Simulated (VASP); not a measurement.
Zr2ZnN2:

```
Zr Zn N
1.0
    -1.86942    2.42814    3.79439
     1.86942   -2.42814    3.79439
     1.86942    2.42814   -3.79439
Zr Zn N
2 1 2
Cartesian
  0.0000 1.0372 3.7944
  1.8694 1.3909 0.0000
  0.0000 0.0000 0.0000
  1.8694 0.0000 2.2321
  0.0000 2.4281 1.5623
```

The cell was built by a generator and needn't be a form met in nature.

```yaml
Program: VASP 6.6.1
Task: relaxation of cell and atoms
Functional: PBE
Potentials_or_basis: VASP PAW PBE potentials, release 64 (Zr_sv, Zn, N)
Cutoff: 520 eV
k_mesh: 5 × 5 × 5
Occupations: gaussian, width 0.15 eV
Spin: no spin polarisation
```

At the start: pressure 23.9 GPa; volume 13.78 Å³/atom.

Where does the relaxation end?

Over 18 steps the energy falls by 1782.2 meV/atom and the volume is 12.29 Å³/atom (-10.8 %); space group Immm (No. 71, to 0.05 Å).

The path:
| step | energy change (eV) | largest force (eV/Å) | pressure (GPa) | volume (Å³) |
| --- | --- | --- | --- | --- |
| 1 | 0.0000 | 5.5529 | 23.88 | 68.89 |
| 2 | -4.8439 | 2.9051 | -17.98 | 85.73 |
| 3 | -5.1694 | 2.8017 | -11.62 | 80.23 |
| 4 | -7.1285 | 1.7616 | -6.43 | 70.32 |
| 5 | -7.4239 | 1.6486 | 2.99 | 64.42 |
| 6 | -7.4564 | 1.6984 | 0.04 | 65.75 |
| 7 | -7.9675 | 0.8850 | 2.87 | 63.57 |
| 8 | -8.0122 | 1.2224 | 4.30 | 62.73 |
| 9 | -8.3723 | 1.0466 | -4.95 | 64.71 |
| 10 | -8.3869 | 1.0616 | -6.80 | 65.18 |
| 11 | -8.5550 | 1.6331 | 5.34 | 60.80 |
| 12 | -8.5955 | 1.4999 | 1.18 | 62.02 |
| 13 | -8.8260 | 0.7558 | 3.43 | 60.84 |
| 14 | -8.8297 | 0.9592 | 4.09 | 60.67 |
| 15 | -8.8176 | 0.4147 | -5.70 | 63.20 |
| 16 | -8.9023 | 0.2264 | -0.91 | 61.88 |
| 17 | -8.9024 | 0.2341 | -0.76 | 61.85 |
| 18 | -8.9109 | 0.0348 | 0.44 | 61.46 |

Final structure:
```cif
data_structure
_symmetry_space_group_name_H-M 'P 1'
_symmetry_Int_Tables_number 1
_cell_length_a 4.7348
_cell_length_b 4.7348
_cell_length_c 4.7348
_cell_angle_alpha 140.836
_cell_angle_beta 84.723
_cell_angle_gamma 108.460
_cell_volume 61.46
loop_
_atom_site_label
_atom_site_type_symbol
_atom_site_fract_x
_atom_site_fract_y
_atom_site_fract_z
_atom_site_occupancy
Zr1 Zr 0.69306 0.50000 0.19306 1
Zr2 Zr 0.30694 0.50000 0.80694 1
Zn1 Zn 0.00000 0.00000 0.00000 1
N1 N 0.27361 0.77361 0.50000 1
N2 N 0.72639 0.22639 0.50000 1
```

Caveat: the k mesh is coarse (spacing up to 0.42 Å⁻¹), so the values aren't converged.

The PBE cell relaxation behind this (5 atoms in its input) needed 15 min of wall time on one MPI rank of Intel Xeon Platinum 8259CL (Skylake/Cascade Lake). Command: `mpirun -np 1 vasp_std > vasp.out`. The host was shared with other jobs.
